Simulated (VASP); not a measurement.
**As3Ru: relaxation of cell and atoms with PBE**

Crystal: As3Ru.

```xyz
4
Lattice="0.0000 3.5048 3.5048 3.5048 0.0000 3.5048 3.5048 3.5048 0.0000" Properties=species:S:1:pos:R:3 pbc="T T T"
As    3.5048    3.5048    3.5048
As    1.7524    1.7524    1.7524
As    5.2571    5.2571    5.2571
Ru    0.0000    0.0000    0.0000
```

The cell was built by a generator and needn't be a form met in nature.

* Program: VASP 6.6.1
* Task: relaxation of cell and atoms
* Functional: PBE
* Potentials or basis: VASP PAW PBE potentials, release 64 (As, Ru_pv)
* Cutoff: 600 eV
* k mesh: 4 × 4 × 4
* Occupations: gaussian, width 0.1 eV
* Spin: no spin polarisation
* Dipole correction: no
* Further INCAR settings: ALGO = Fast; EDIFF = 1e-06; IBRION = 2; EDIFFG = -0.04; NSW = 90; ISIF = 3

The relaxed volume is 16.53 Å³/atom. The relaxed cell is a = 4.539 Å, b = 4.539 Å, c = 4.539 Å, α = 60.00°, β = 60.00°, γ = 60.00°, the space group after relaxing (to 0.05 Å) is Fm-3m (No. 225) and the energy gained by relaxing is 374.1 meV/atom. The ionic steps are 3. The pressure after relaxing is -0.2 GPa and the band gap on the k mesh is none (metal or under the smearing width).

The path:
```tsv
step	energy change (eV)	largest force (eV/Å)	pressure (GPa)	volume (Å³)
1	0.0000	0.0000	-18.27	86.10
2	-1.1169	0.0000	19.19	58.99
3	-1.4965	0.0000	-0.24	66.14
```

Final structure:
```cif
data_structure
_symmetry_space_group_name_H-M 'P 1'
_symmetry_Int_Tables_number 1
_cell_length_a 4.5393
_cell_length_b 4.5393
_cell_length_c 4.5393
_cell_angle_alpha 60.000
_cell_angle_beta 60.000
_cell_angle_gamma 60.000
_cell_volume 66.14
loop_
_atom_site_label
_atom_site_type_symbol
_atom_site_fract_x
_atom_site_fract_y
_atom_site_fract_z
_atom_site_occupancy
As1 As 0.50000 0.50000 0.50000 1
As2 As 0.25000 0.25000 0.25000 1
As3 As 0.75000 0.75000 0.75000 1
Ru1 Ru 0.00000 0.00000 0.00000 1
```

Levels at points of the mesh, in eV from the Fermi level:
```tsv
k point	band 10	band 11	band 12	band 13	band 14	band 15	band 16	band 17	band 18
(0.00, 0.00, 0.00)	-3.11	-3.11	-3.11	-1.90	-1.90	1.22	1.22	1.80	1.80
(0.50, 0.00, 0.00)	-2.49	-2.49	-1.99	-1.99	-0.01	0.46	0.46	0.86	3.25
(0.50, 0.50, 0.00)	-2.16	-2.16	-1.41	-0.96	-0.05	1.05	2.65	2.82	2.82
```

Wall time 71 s on 1 thread of Intel(R) Xeon(R) Platinum 8488C (Sapphire Rapids), on a shared host, peak memory 0.25 GiB.

Caveat: the k mesh is coarse (spacing up to 0.39 Å⁻¹), so the values aren't converged; the volume moved by over 15 % at a fixed basis, so the end points are rough.
